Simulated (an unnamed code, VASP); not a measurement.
## Cross-check of MoSeS (2H-MoSSe bilayer, AA) between VASP and the unnamed code

Aim: how closely do two programs agree when they are given the same cell, functional and k mesh? The structure shown is the end of the unnamed-code relaxation below.

Method: plane waves, with VASP 6.6.1 beside it; PBE with D3(BJ), in the unnamed code.

## 1. The starting structure

The cell holds 6 atoms: 2 Se, 2 Mo and 2 S. Its edges and angles: a = 3.215 Å, b = 3.215 Å, c = 43.472 Å, α = 90.0°, β = 90.0°, γ = 120.0°. Vacuum lies along c. The height across the vacuum is the one that the program set for its solve, not the one typed.

## 2. The unnamed code: relaxation, PBE with D3(BJ)

The unnamed code runs on its default PAW (the set named soft_2) files.

This run makes the geometry at which the two programs are then compared.

Contents of input.yaml:

```yaml
crystal:
  lattice:
    - [3.25, 0.0, 0.0]
    - [-1.625, 2.8145825623, 0.0]
    - [0.0, 0.0, 27.8361427565]
  atoms:
    - { symbol: Se, position: [0.3333333333, 0.6666666667, 0.3233206583] }
    - { symbol: Mo, position: [0.0, 0.0, 0.3882874707] }
    - { symbol: S, position: [0.3333333333, 0.6666666667, 0.4452151107] }
    - { symbol: Se, position: [0.3333333333, 0.6666666667, 0.5547848893] }
    - { symbol: Mo, position: [0.0, 0.0, 0.6197517018] }
    - { symbol: S, position: [0.3333333333, 0.6666666667, 0.6766793417] }
  periodic: [true, true, false]
kpoints:
  mp_grid: { grid: [12, 12, 1] }
hamiltonian:
  xc: pbe
  dispersion: d3bj
scf:
  occupations: { method: fermi_dirac, width: 0.05 }
  convergence: { dr2_threshold: 1.0e-09 }
relax:
  f_tol: 0.004
  max_steps: 90
  cell: {}
output:
  write_potential: true
  write_density: true
  volumetric_format: npy
```

The run is started by

```bash
dft run input.yaml --threads 4 --pin off --max-ram 6144MiB --backend cpu --events-out ev --progress --plain --runs-dir out
```

Numbers of over 12 decimals in the logs are rounded to 6 here.

Output:

```text
Warning: crystal.periodic: the lattice vector that does not repeat stood 0.000° off the slab's normal, 27.836 Å along it as the deck builds it. The run solves the slab on a vector along the normal, 43.472 Å long, with every atom where it was (on the deck's vector they left 18.00 Å outside them, and the widest stretch free of ions among them is 3.05 Å). A fractional position that the run reports is one of the run's ce [...]
Warning: relax.cell: scf.convergence.dr2_threshold = 1e-9 eV is looser than the 1.52488397385e-10 eV advised for a relaxation that steers and ends on the stress (1e-10 eV for each atom of the cell: 6, times the square of relax.cell.stress_2d_tol = 0.05 N/m over 19.8 Å (the atoms' height at the walk's start and 5 Å past either face), 2.521e-2 GPa, over a crystal's default 0.05). What an SCF threshold leaves in a stress goes as its square root, and in the free energy as the threshold itself, and one threshold admits the most on a small cell: [figures from the program's tests cut] Set scf.convergence.dr2_threshold to 1.52488397385e-10 eV or tighter. [rest of the remark cut]
crystal.periodic: the lattice vector that does not repeat stood 0.000° off the slab's normal, 27.836 Å along it as the deck builds it. The run solves the slab on a vector along the normal, 43.472 Å long, with every atom where it was (on the deck's vector they left 18.00 Å outside them, and the widest stretch free of ions among them is 3.05 Å). A fractional position that the run reports is one of the run's cell, which [...]
Engine: dft, aarch64-unknown-linux-gnu
Pseudopotentials: kind: paw
Pseudopotential: Se, paw, valence charge 16, recommended cutoff 420 eV (normal), Se.paw
Pseudopotential: Mo, paw, valence charge 14, recommended cutoff 420 eV (normal), Mo.paw
Pseudopotential: S, paw, valence charge 6, recommended cutoff 420 eV (normal), S.paw
Functional definition: PBE
  parameter kappa = 0.804
  parameter beta = 0.066725
  exchange = pbe_x(kappa = kappa, mu = beta*pi^2/3)
  correlation = pbe_c(beta = beta)
[...]
SCF iter   6: F=—  HF=-22661.165335 eV  |F-HF|=—  |Δ(HF+E_count)|=  1.67e-10  Δρ=1.24e-6  dr2=7.40e-9  ethr=2.88e-10  ⟨swp⟩=3.0  Hψ=1398  notcnv=0
SCF iter   7: F=—  HF=-22661.165335 eV  |F-HF|=—  |Δ(HF+E_count)|=   5.39e-9  Δρ=5.84e-7  dr2=5.67e-9  ethr=1.03e-11  ⟨swp⟩=3.3  Hψ=1823  notcnv=0
SCF iter   8: F=—  HF=-22661.165335 eV  |F-HF|=—  |Δ(HF+E_count)|=  5.53e-10  Δρ=3.57e-7  dr2=2.64e-9  ethr=7.88e-12  ⟨swp⟩=2.8  Hψ=1128  notcnv=0
SCF iter   9: F=-22661.165335 eV  HF=-22661.165335 eV  |F-HF|=2.00e-10  |Δ(HF+E_count)|=  2.73e-10  Δρ=1.16e-7  dr2=1.45e-10  ethr=1.39e-12  ⟨swp⟩=10.1  Hψ=6247  notcnv=0
SCF 6 converged in 9 iterations: F = -22661.165335 eV  dr2 = 1.45e-10
relax step   6: F+E_penalty+E_count = -22661.16533513 eV  Δ(F+E_penalty+E_count) = -6.956e-5 eV  max|allowed force component| = 4.381e-3 eV/Å  Δτ_max = 0.0021 Å  P = -0.005 N/m  Ω = 389.077 Å³  energy of the carried Pulay correction = +2.838e-4 eV  fix = [c, alpha, beta]  reactions: c -0.000 N/m  (9 SCF iters, accepted)
[...]
relax step   7: F+E_penalty+E_count = -22661.16533726 eV  Δ(F+E_penalty+E_count) = -2.129e-6 eV  max|allowed force component| = 5.910e-5 eV/Å  Δτ_max = 0.0003 Å  P = -0.000 N/m  Ω = 389.046 Å³  energy of the carried Pulay correction = +2.848e-4 eV  fix = [c, alpha, beta]  reactions: c -0.000 N/m  (6 SCF iters, accepted)
[...]
relax step   8: F+E_penalty+E_count = -22661.16502710 eV  Δ(F+E_penalty+E_count) = +3.102e-4 eV  max|allowed force component| = 6.814e-5 eV/Å  Δτ_max = 0.0000 Å  P = +0.003 N/m  Ω = 389.046 Å³  fix = [c, alpha, beta]  reactions: c +0.000 N/m  stress off target by 2.61e-3 N/m on what of the cell is left free  SCF on the basis re-selected at this cell (its energy is not comparable with the rows above)  (6 SCF iters)
basis re-selected at this cell: Δ(F+E_penalty+E_count) = +3.102e-4 eV, ΔP = +0.003 N/m vs the last step (what re-selecting the basis moved, of the pressure what is left beyond the Pulay correction that the steps carried, after the strain that the cell walked since its last selection, with what the two solves' SCF thresholds leave and, on support functions, any second-order correction that the steps lacked; it is no m [...]
SCF converged after 6 iterations
Free energy (F): -22661.165027 eV
Harris-Foulkes:  -22661.165027 eV  (|F-HF|=1.75e-10)
Internal energy: -22661.165022 eV  (E = F + TS)
E sigma→0 (E₀):  -22661.165025 eV
Entropy (-TS):   -0.000005 eV (-0.001 meV/atom)
Fermi energy:    -4.790662 eV
--- Per-component energies (eV) ---
  E_band       = -2193.323610
  E_kinetic    = 1336.342054
  E_local      = -358648.763919  (includes V_loc(G=0)·N_el)
  E_nonlocal   = -848.929919
  E_hartree    = 178329.824025
  E_xc         = -771.656841
  E_vxc        = -832.031757  (∫ρ·V_xc dr)
  E_paw        = -11425.547061  (= ΣΔE_a)
  E_vpaw       = 140.413799  (= ΣTr[D̂ρ^β])
  E_aug_tail   = -0.001106  (compensation charges beyond the density's cutoff)
  E_ewald      = 169369.810862
  E_disp       = -2.243116  (pairwise vdW)
  E_smearing   = -0.000005  (= −TS)
  E_closure    = 0.000000  (closes the sum)
  Σ components = -22661.165027   (vs F -22661.165027, Δ=0.00e0)
--- Forces (eV/Å), atoms counted from 1 ---
  atom   1  Se     0.00000000     0.00000000     0.00001512
  atom   2  Mo    -0.00000000     0.00000000    -0.00006877
  atom   3  S      0.00000000     0.00000000     0.00004503
  atom   4  Se     0.00000000     0.00000000    -0.00005583
  atom   5  Mo    -0.00000000     0.00000000     0.00003068
  atom   6  S      0.00000000     0.00000000     0.00002998
  max |Σ_I F_I| component: 3.78e-6 eV/Å
--- 2D stress c σ (N/m, compression-positive) ---
        0.002608       0.000000      -0.000000
       -0.000000       0.002608      -0.000000
       -0.000000      -0.000000       0.000000
  P = ½ c Tr σ = 0.0026 N/m
--- Band table (eV; the first three rows and the last of 19) ---
  k-point 0: bands = ["-66.7515", "-66.0691", "-53.3571", "-53.3571", "-53.3135", "-53.3135", "-53.2975", "-52.6693", "-52.6693", "-52.6284", "-52.6284", "-52.6132", "-40.9184", "-40.6914", "-40.6914", "-40.2342", "-40.0091", "-40.0091", "-20.2726", "-19.5954", "-18.9730", "-18.2761", "-11.5717", "-10.8149", "-8.3889", "-8.3889", "-8.1129", "-7.6950", "-7.6950", "-7.2145", "-7.0984", "-7.0984", "-6.4146", "-6.4146", "-5.9290", "-5.2847", "-3.0752", "-3.0752", "-2.7340", "-2.7340", "-2.3848", "-2.3848", "-2.0516", "-2.0516"]
  k-point 1: bands = ["-66.7493", "-66.0669", "-53.3571", "-53.3567", "-53.3136", "-53.3135", "-53.2973", "-52.6693", "-52.6689", "-52.6285", "-52.6284", "-52.6130", "-40.9137", "-40.7144", "-40.6966", "-40.2294", "-40.0321", "-40.0144", "-20.1708", "-19.4942", "-18.9217", "-18.2253", "-11.4523", "-10.6959", "-8.6824", "-8.3097", "-8.2577", "-7.9534", "-7.6148", "-7.4411", "-7.2357", "-7.0304", "-6.5531", "-6.4498", "-5.8772", "-5.3374", "-3.2567", "-3.1370", "-2.9958", "-2.7905", "-2.5594", "-2.4355", "-2.3048", "-2.1085"]
  k-point 2: bands = ["-66.7434", "-66.0609", "-53.3570", "-53.3556", "-53.3140", "-53.3137", "-53.2968", "-52.6693", "-52.6679", "-52.6289", "-52.6286", "-52.6125", "-40.9007", "-40.7769", "-40.7108", "-40.2165", "-40.0946", "-40.0286", "-19.8793", "-19.2050", "-18.7752", "-18.0807", "-11.1408", "-10.3889", "-9.2522", "-8.7347", "-8.5150", "-8.1746", "-7.9656", "-7.4759", "-7.4636", "-7.1332", "-6.7849", "-6.5838", "-6.0209", "-5.5617", "-3.8155", "-3.4032", "-3.2455", "-2.9725", "-2.6435", "-2.5673", "-2.4913", "-1.8129"]
  k-point 18: bands = ["-66.7147", "-66.0323", "-53.3539", "-53.3535", "-53.3153", "-53.3146", "-53.2943", "-52.6661", "-52.6658", "-52.6302", "-52.6295", "-52.6100", "-40.9442", "-40.9048", "-40.8385", "-40.2617", "-40.2224", "-40.1543", "-18.0740", "-17.8869", "-17.3959", "-17.1775", "-11.2407", "-10.5828", "-10.5526", "-10.0311", "-9.8970", "-9.4830", "-9.3413", "-8.9217", "-8.7664", "-8.2243", "-8.1437", "-7.3840", "-5.9629", "-5.2798", "-4.2836", "-3.5977", "-3.1898", "-2.5953", "-2.4569", "-1.8748", "-1.1943", "-0.4767"]
  the weakly bound empty levels are not read free of the cell's end (no_gap_told)
--- Relaxed structure (7 steps of the walk, 7 accepted, 1 SCFs on fresh bases) ---
  F+E_penalty+E_count = -22661.16502710 eV   max|allowed force component| = 6.814e-5 eV/Å   (the final SCF, on the basis selected at the relaxed cell)
  cell:  # Å, volume = 389.0461 Å³
    - [3.214615, 0.0, 0]
    - [-1.607307, 2.783938, 0]
    - [0, 0, 43.472286]
  atoms:
    - { symbol: Se, position: [0.333333, 0.666667, 0.204572] }
    - { symbol: Mo, position: [2.4671622769088904e-17, 4.934324554140898e-17, 0.243911] }
    - { symbol: S, position: [0.333333, 0.666667, 0.279153] }
    - { symbol: Se, position: [0.333333, 0.666667, 0.361511] }
    - { symbol: Mo, position: [2.4671622769088904e-17, 4.934324554140898e-17, 0.400833] }
    - { symbol: S, position: [0.333333, 0.666667, 0.436124] }
```

It took 89 s on 4 threads of Arm Neoverse V1, shared host.

## 3. VASP: single point, PBE with D3(BJ)

The same cell, functional, mesh and smearing now go to VASP, with its own data sets.

Lines of VASP's logs that name or quote its potential files are left out.

Contents of INCAR:

```
SYSTEM = MoSeS
PREC = Accurate
ENCUT = 400
EDIFF = 1E-06
NELM = 120
ISMEAR = -1
SIGMA = 0.05
LREAL = .FALSE.
ALGO = Normal
GGA = PE
IVDW = 12
NBANDS = 32
LASPH = .TRUE.
LORBIT = 11
LWAVE = .FALSE.
LCHARG = .FALSE.
ISIF = 2
LDIPOL = .TRUE.
IDIPOL = 3
DIPOL = 0.5 0.5 0.321
LVHAR = .TRUE.
GGA_COMPAT = .FALSE.
EFERMI = MIDGAP
NELMDL = -8
KPAR = 2
```

Contents of POSCAR:

```
MoSeS
1.0
    3.2146149113      0.0000000000      0.0000000000
   -1.6073074557      2.7839381766      0.0000000000
    0.0000000000      0.0000000000     43.4722855107
Se Mo S
2 2 2
Direct
    0.3333333333      0.6666666667      0.2045722376
    0.3333333333      0.6666666667      0.3615109924
    0.0000000000      0.0000000000      0.2439112357
    0.0000000000      0.0000000000      0.4008334578
    0.3333333333      0.6666666667      0.2791534985
    0.3333333333      0.6666666667      0.4361240688
```

Contents of KPOINTS:

```
Automatic mesh
0
Gamma
12 12 1
0 0 0
```

PAW data sets: Se, Mo_sv and S (PBE family, release 64).

The run is started by

```bash
mpirun -np 2 vasp_std
```

Output:

```text
[banner, memory and clock lines left out]
running    2 mpi-ranks, on    1 nodes
 distrk:  each k-point on    1 cores,    2 groups
 distr:  one band on    1 cores,    1 groups

 POSCAR found type information on POSCAR SeMoS
 POSCAR found :  3 types and       6 ions
 LDA part: xc-table for (Slater+PW92), standard interpolation
 POSCAR, INCAR and KPOINTS ok, starting setup
 FFT: planning ... GRIDC
 FFT: planning ... GRID_SOFT
 FFT: planning ... GRID
 WAVECAR not read
 entering main loop
       N       E                     dE             d eps       ncg     rms          rms(c)
DAV:   1     0.403759962253E+03    0.40376E+03   -0.23137E+04  1576   0.104E+03
DAV:   2    -0.848976704555E+01   -0.41225E+03   -0.40581E+03  1664   0.275E+02
DAV:   3    -0.433423021555E+02   -0.34853E+02   -0.34586E+02  1520   0.761E+01
DAV:   4    -0.441921908447E+02   -0.84989E+00   -0.84276E+00  1576   0.125E+01
DAV:   5    -0.442157455353E+02   -0.23555E-01   -0.23519E-01  1552   0.196E+00
DAV:   6    -0.442167017617E+02   -0.95623E-03   -0.95592E-03  1632   0.368E-01
DAV:   7    -0.442167387363E+02   -0.36975E-04   -0.36971E-04  1608   0.664E-02
DAV:   8    -0.442167396437E+02   -0.90749E-06   -0.90724E-06  1320   0.895E-03    0.296E+01
DAV:   9    -0.424250701064E+02    0.17917E+01   -0.16519E+01  1304   0.229E+01    0.103E+01
DAV:  10    -0.421647194626E+02    0.26035E+00   -0.95640E+00  1360   0.155E+01    0.755E+00
DAV:  11    -0.417167409594E+02    0.44798E+00   -0.19979E+00  1448   0.767E+00    0.254E+00
DAV:  12    -0.417233444195E+02   -0.66035E-02   -0.16707E-01  1576   0.218E+00    0.137E+00
DAV:  13    -0.417117498694E+02    0.11595E-01   -0.61286E-02  1464   0.145E+00    0.425E-01
DAV:  14    -0.417115226637E+02    0.22721E-03   -0.41307E-03  1528   0.314E-01    0.208E-01
[...]
DAV:  22    -0.417115486298E+02   -0.63481E-04   -0.26472E-06  1136   0.534E-03    0.451E-03
DAV:  23    -0.417115762125E+02   -0.27583E-04   -0.40195E-07   968   0.249E-03    0.263E-03
DAV:  24    -0.417116159828E+02   -0.39770E-04   -0.17428E-06  1016   0.317E-03    0.214E-03
DAV:  25    -0.417116269726E+02   -0.10990E-04   -0.23046E-07   960   0.133E-03    0.950E-04
DAV:  26    -0.417116328680E+02   -0.58954E-05   -0.10534E-07   880   0.829E-04    0.438E-04
DAV:  27    -0.417116367187E+02   -0.38506E-05   -0.12614E-07   912   0.701E-04    0.465E-04
DAV:  28    -0.417116383037E+02   -0.15850E-05   -0.34568E-08   816   0.485E-04    0.264E-04
DAV:  29    -0.417116389806E+02   -0.67686E-06   -0.17654E-08   800   0.283E-04
   1 F= -.43954852E+02 E0= -.43954850E+02  d E =-.392436E-05
```

OUTCAR, selected parts (step 3):

```text
ion  position               nearest neighbor table
   1  0.333  0.667  0.205-   3 2.52   3 2.52   3 2.52
   2  0.333  0.667  0.362-   4 2.52   4 2.52   4 2.52
   3  0.000  0.000  0.244-   5 2.41   5 2.41   5 2.41   1 2.52   1 2.52   1 2.52
   4  0.000  0.000  0.401-   6 2.41   6 2.41   6 2.41   2 2.52   2 2.52   2 2.52
   5  0.333  0.667  0.279-   3 2.41   3 2.41   3 2.41
   6  0.333  0.667  0.436-   4 2.41   4 2.41   4 2.41

  LATTYP: Found a hexagonal cell.
 ALAT       =     3.2146149113
 C/A-ratio  =    13.5233260313

 Subroutine GETGRP returns: Found  6 space group operations
 (whereof  6 operations were pure point group operations)

The static configuration has the point symmetry C_3v.

 Found     19 irreducible k-points:

   k-points           NKPTS =     19   k-points in BZ     NKDIM =     19   number of bands    NBANDS=     32

   dimension x,y,z NGX =    24 NGY =   24 NGZ =  288
   dimension x,y,z NGXF=    48 NGYF=   48 NGZF=  576

   ENCUT  =  400.0 eV  29.40 Ry    5.42 a.u.   5.24  5.24 70.89*2*pi/ulx,y,z

   NELECT =      52.0000    total number of electrons

 k-points in reciprocal lattice and weights: Automatic mesh
   0.00000000  0.00000000  0.00000000       0.007
   0.08333333  0.00000000  0.00000000       0.042
   0.16666667 -0.00000000  0.00000000       0.042
   0.25000000 -0.00000000  0.00000000       0.042
   0.33333333  0.00000000  0.00000000       0.042
   0.41666667  0.00000000  0.00000000       0.042
   0.50000000 -0.00000000  0.00000000       0.021
   0.08333333  0.08333333  0.00000000       0.042
   0.16666667  0.08333333  0.00000000       0.083
[...]
0.33333333  0.25000000  0.00000000       0.083
   0.33333333  0.33333333  0.00000000       0.014

 dipolmoment           0.000000      0.000000      0.068645 electrons x Angstroem

 average (electrostatic) potential at core
       1 -60.5201       2 -59.8617       3 -83.9404       4 -83.2855       5 -93.6548
       6 -92.9976

 E-fermi :  -1.2549

 k-point     1 :       0.0000    0.0000    0.0000
  band No.  band energies     occupation
    ...
     22      -3.5497      2.00000
     23      -2.8930      2.00000
     24      -2.8930      2.00000
     25      -2.3914      2.00000
     26      -1.7647      1.99993
     27       0.4709      0.00000
     28       0.4709      0.00000
     29       0.8219      0.00000
     30       0.8219      0.00000
     31       1.1341      0.00000
    ...

 k-point     2 :       0.0833    0.0000    0.0000
  band No.  band energies     occupation
    ...
     22      -3.4810      2.00000
     23      -3.0317      2.00000
     24      -2.9212      2.00000
     25      -2.3430      2.00000
     26      -1.8187      1.99997
     27       0.2935      0.00000
     28       0.4152      0.00000
     29       0.5497      0.00000
     30       0.7662      0.00000
     31       0.9626      0.00000
    ...

 k-point     3 :       0.1667   -0.0000    0.0000
  band No.  band energies     occupation
    ...
     22      -3.5832      2.00000
     23      -3.2636      2.00000
     24      -3.0492      2.00000
     25      -2.4886      2.00000
     26      -2.0457      2.00000
     27      -0.2625      0.00000
     28       0.1419      0.00000
     29       0.3049      0.00000
     30       0.5599      0.00000
     31       0.8805      0.00000
    ...

 Edisp (eV)   -2.24321

  Total      -0.14986    -0.14986    -0.12800     0.00000    -0.00000     0.00000
  in kB      -0.61715    -0.61715    -0.52713     0.00000    -0.00000     0.00000
  external pressure =       -0.59 kB  Pullay stress =        0.00 kB

  energy-cutoff  :      400.00
  volume of cell :      389.05
      direct lattice vectors                 reciprocal lattice vectors
     3.214614911  0.000000000  0.000000000     0.311079251  0.179601690  0.000000000
    -1.607307456  2.783938177  0.000000000     0.000000000  0.359203379  0.000000000
     0.000000000  0.000000000 43.472285511     0.000000000  0.000000000  0.023003161

 POSITION                                       TOTAL-FORCE (eV/Angst)
 -----------------------------------------------------------------------------------
     -0.00000      1.85596      8.89322         0.000000      0.000000     -0.038410
     -0.00000      1.85596     15.71571         0.000000     -0.000000     -0.037715
      0.00000      0.00000     10.60338         0.000000     -0.000000      0.043687
      0.00000      0.00000     17.42515        -0.000000      0.000000      0.045117
     -0.00000      1.85596     12.13544        -0.000000      0.000000     -0.006381
     -0.00000      1.85596     18.95931         0.000000      0.000000     -0.006299
 -----------------------------------------------------------------------------------
    total drift:                                0.000000     -0.000000      0.000363

  FREE ENERGIE OF THE ION-ELECTRON SYSTEM (eV)
  ---------------------------------------------------
  free  energy   TOTEN  =       -43.9548515966 eV

  energy  without entropy=      -43.9548476722  energy(sigma->0) =      -43.95484963

 vacuum level on the upper side and lower side of the slab         4.219         2.831

 total charge
# of ion       s       p       d       tot
------------------------------------------
    1        1.480   2.337   0.065   3.883
    2        1.482   2.338   0.065   3.886
    3        2.283   6.206   3.952  12.441
    4        2.283   6.206   3.951  12.440
    5        1.363   2.340   0.000   3.703
    6        1.361   2.338   0.000   3.699
--------------------------------------------------
tot         10.252  21.764   8.034  40.051

[... 3 further parts left out ...]
```

This run has no spin polarisation, so a moment on Mo, if there is one, isn't seen.

## 4. Side by side

Known differences besides the potentials themselves: the unnamed code cuts the interaction across the vacuum, VASP repeats the sheet with a dipole correction (LDIPOL); the data sets hold 72 valence electrons in the unnamed code (on its default PAW (the set named soft_2) files) and 52 in VASP; the cutoff is 420 eV in the unnamed code and 400 eV in VASP. Total energies have different zeros and are not compared.

The two programs side by side:

```tsv
quantity	unnamed code	VASP	difference
gap on the k mesh (eV)	0.996	1.025	-0.029
```

The largest component of a force difference here is 45 meV/Å. A gap on the mesh is an upper bound, since the band edges may lie between its points. Where the cell holds vacuum, a pressure given here is an average over it and none of the material.

## 5. Further runs

Further runs change the set-up of one program: the unnamed code's method, potentials or start, or VASP's data sets, cutoff or form of LDA. The table gives the unnamed code less VASP for each quantity, since a change that brings one quantity closer may part another.

```tsv
run	r.m.s. force difference (meV/Å)	gap on the k mesh (eV)
as above	20	-0.029
VASP with the data sets Se_sv_GW, Mo and S and a cutoff of 620 eV	18	-0.0032
```

## 6. Outcome

```
r.m.s. force difference (single point, PBE with D3(BJ)) : 20 meV/Å
```

What this shows: The r.m.s. force difference is 20 meV/Å (single point, PBE with D3(BJ)), beyond the 12 meV/Å picked in this series as the mark of a large difference. The data sets hold unlike numbers of valence electrons (72 in the unnamed code and 52 in VASP), so part of the differences may come from the potentials. Single point, PBE with D3(BJ), VASP with the data sets Se_sv_GW, Mo and S and a cutoff of 620 eV: the difference in gap on the k mesh goes from -0.029 to -0.0032 eV. Such differences can come from data sets, numerical settings and the points named under the comparisons, not from the functional's error against experiment.

[Lines on the potential files, build, host, timing and source positions are cut from VASP's logs without a mark.]

[Logs are printed without paths, hosts, clocks, repeated set-up lines and the standing remarks that a program may print on its own settings, such as how far it seeks lower states.]

[Hosts, paths, dates, database ids (printed as entryN), source tags and the programs' standing remarks are cut or masked in the printed files.]

[VASP runs that did not converge can be left out without a line of their own.]
